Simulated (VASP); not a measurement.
Method: PBE GGA, VASP's PBE PAW potentials (set 64) (plane waves; VASP).

The input files of a VASP run:

INCAR:
```
! general
SYSTEM  = Sc
PREC    = Accurate
ENCUT   = 480
LREAL   = .FALSE.
LASPH   = .TRUE.

! electronic loop
EDIFF   = 1E-7
NELM    = 100
ALGO    = Normal
LMAXMIX = 4

! smearing
ISMEAR  = 1
SIGMA   = 0.1

! functional
GGA     = PE

! ions
IBRION  = 2
NSW     = 30
ISIF    = 2
EDIFFG  = -0.01

! output
LWAVE   = .FALSE.
LCHARG  = .FALSE.
```

POSCAR:
```
Sc
1
    1.6728721320    -2.8809143506     0.0000000000
    1.6441459139     2.8643292604     0.0000000000
    0.0000000000     0.0000000000     5.1621778764
Sc
2
Direct
  0.3333330000   0.6666670000   0.2500000000
  0.6666670000   0.3333330000   0.7500000000
```

File KPOINTS:
```
Regular mesh
0
gamma
12 12 8
0 0 0
```

POTCAR, in this order: Sc_sv (PBE.64 set). Program: vasp_std.

What does the run give for the energy per atom (σ→0), band gap (on the k-mesh)?

- energy per atom (σ→0): -602.9 kJ/mol-atom
- band gap (on the k-mesh): none (metal, semimetal or under 0.01 eV)

### OSZICAR
```
...
   2 F= -.12497551E+02 E0= -.12497743E+02  d E =-.250217E-04
       N       E                     dE             d eps       ncg     rms          rms(c)
DAV:   1    -0.124973508980E+02    0.20020E-03   -0.55255E-02 14081   0.660E+00    0.261E-02
DAV:   2    -0.124975934896E+02   -0.24259E-03   -0.26691E-03 11660   0.545E-01    0.747E-03
DAV:   3    -0.124976031776E+02   -0.96880E-05   -0.10280E-04 18903   0.117E-01    0.660E-03
DAV:   4    -0.124976034309E+02   -0.25336E-06   -0.23092E-06 14163   0.441E-02    0.206E-03
DAV:   5    -0.124976034041E+02    0.26830E-07   -0.82376E-08  9484   0.764E-03
   3 F= -.12497603E+02 E0= -.12497798E+02  d E =-.772969E-04
```

The compound is Sc in the hcp structure. This cell was strained or had an atom moved on purpose. Symmetry was kept, so distortions that lower it aren't found.
